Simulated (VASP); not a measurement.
A run of VASP 6.6.1 is set up as follows.

Contents of INCAR:

```
PREC = Accurate ; ENCUT = 520
EDIFF = 1E-6 ; ISMEAR = 0
SIGMA = 0.2233 ; LREAL = False
LASPH = True ; NELM = 80
ALGO = Fast ; ISIF = 2
LWAVE = False ; LCHARG = False
GGA = PE ; NBANDS = 33
ISYM = 0
```

The input KPOINTS:

```
regular mesh
0
Gamma
  7 7 7
```

POSCAR

```
Be3Os2
1.0
    0.0000000000      2.8147500000      0.0000000000
    5.5033960000     -1.4073750000      0.0000000000
   -2.0922150000      1.4073750000     -6.5139090000
Be Os
6 4
Direct
    0.6590500000      0.8064500000      0.4883500000
    0.3409500000      0.1935500000      0.5116500000
    0.7692500000      0.6560500000      0.1175500000
    0.2307500000      0.3439500000      0.8824500000
    0.9503500000      0.6316900000      0.7309900000
    0.0496500000      0.3683100000      0.2690100000
    0.4098300000      0.7677400000      0.9480800000
    0.5901700000      0.2322600000      0.0519200000
    0.1369000000      0.9807200000      0.7069200000
    0.8631000000      0.0192800000      0.2930800000
```

Potentials or basis: VASP PAW PBE potentials, release 64 (Be, Os).

The run is started by

```bash
$ cat potpaw_PBE.64/Be/POTCAR potpaw_PBE.64/Os/POTCAR > POTCAR
$ mpirun -np 1 vasp_std > vasp.out
```

**Question.** What does it give for the band gap on the k mesh?

**Answer.** None (metal or under the smearing width).

**Question.** What does it give for the largest force?

**Answer.** 7.393 eV/Å.

**Question.** Estimate the pressure.

**Answer.** 75.0 GPa.

Stress tensor (GPa, compression positive):
```
94.95  0.00 -3.45
 0.00 59.73  0.00
-3.45  0.00 70.34
```

Caveat: the pressure on the cell as given is tens of GPa; forces of over 1 eV/Å show positions far from the minimum, so gaps and moduli don't describe the material at rest. Spin-orbit coupling is left out, which matters for the levels of Os.

Timing: the PBE single point behind this (10 atoms in its input) took 10 min of wall time on one MPI rank of Intel Xeon Platinum 8259CL (Skylake/Cascade Lake). The host was shared with other jobs, which can slow a run.
